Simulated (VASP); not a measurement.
Input:

```yaml
crystal:
  lattice:
    - [0.00000, 2.12439, 2.12439]
    - [2.12439, 0.00000, 2.12439]
    - [2.12439, 2.12439, 0.00000]
  atoms:
    - { symbol: Ti, position: [0.00000, 0.00000, 0.00000] }
    - { symbol: N, position: [0.50000, 0.50000, 0.50000] }
```

Computed with PBE GGA, VASP's PBE PAW potentials (set 64) (plane waves; VASP). Run with 600 eV cut-off, 14×14×14 Γ-centred mesh, first-order Methfessel-Paxton smearing of 0.10 eV, potentials Ti_sv N.

Each row applies one change to this cell, which was relaxed at other settings and keeps the small stress of the first row; at a fixed cut-off the stress holds a Pulay part, so it need not integrate to ΔE exactly. Stress is in GPa, positive when the cell is compressed.

```
change                                    ΔE (meV/atom)    σxx    σyy    σzz  largest shear component, with its sign (GPa)  largest force (eV/Å)
----------------------------------------  -------------  -----  -----  -----  --------------------------------------------  --------------------
none                                                0.0  -0.03  -0.03  -0.03                                          0.00                 0.000
biaxial strain of -2.0 % in the xz plane           18.7  16.02   5.22  16.02                                          0.00                 0.000
biaxial strain of -1.5 % in the xz plane           10.5  11.61   3.89  11.61                                          0.00                 0.000
biaxial strain of -2.0 % in the xy plane           18.7  16.02  16.02   5.22                                          0.00                 0.000
biaxial strain of +4.0 % in the yz plane              …      …      …      …                                             …                     …
atom 1 (Ti) moved by 0.075 Å along y               14.6   0.08   2.37   0.08                                          0.00                 0.772
biaxial strain of +1.0 % in the yz plane            3.7  -2.52  -6.60  -6.60                                          0.00                 0.000
uniaxial strain of +4.0 % along x                     …      …      …      …                                             …                     …
```

Question: Some entries are withheld; supply them.

Answer: 
- uniaxial strain of +4.0 % along x, ΔE (meV/atom): 23.0
- uniaxial strain of +4.0 % along x, σxx: -18.36
- uniaxial strain of +4.0 % along x, σyy: -4.60
- uniaxial strain of +4.0 % along x, σzz: -4.60
- uniaxial strain of +4.0 % along x, largest shear component, with its sign (GPa): 0.00
- uniaxial strain of +4.0 % along x, largest force (eV/Å): 0.000
- biaxial strain of +4.0 % in the yz plane, ΔE (meV/atom): 56.1
- biaxial strain of +4.0 % in the yz plane, σxx: -10.01
- biaxial strain of +4.0 % in the yz plane, σyy: -21.45
- biaxial strain of +4.0 % in the yz plane, σzz: -21.45
- biaxial strain of +4.0 % in the yz plane, largest shear component, with its sign (GPa): 0.00
- biaxial strain of +4.0 % in the yz plane, largest force (eV/Å): 0.000

Failed runs are left out, and for metals the shear rows, which the mesh's noise covers.

The compound is TiN in the rock salt structure. The electron count is odd and the run is not spin-polarised, which forces a metal.
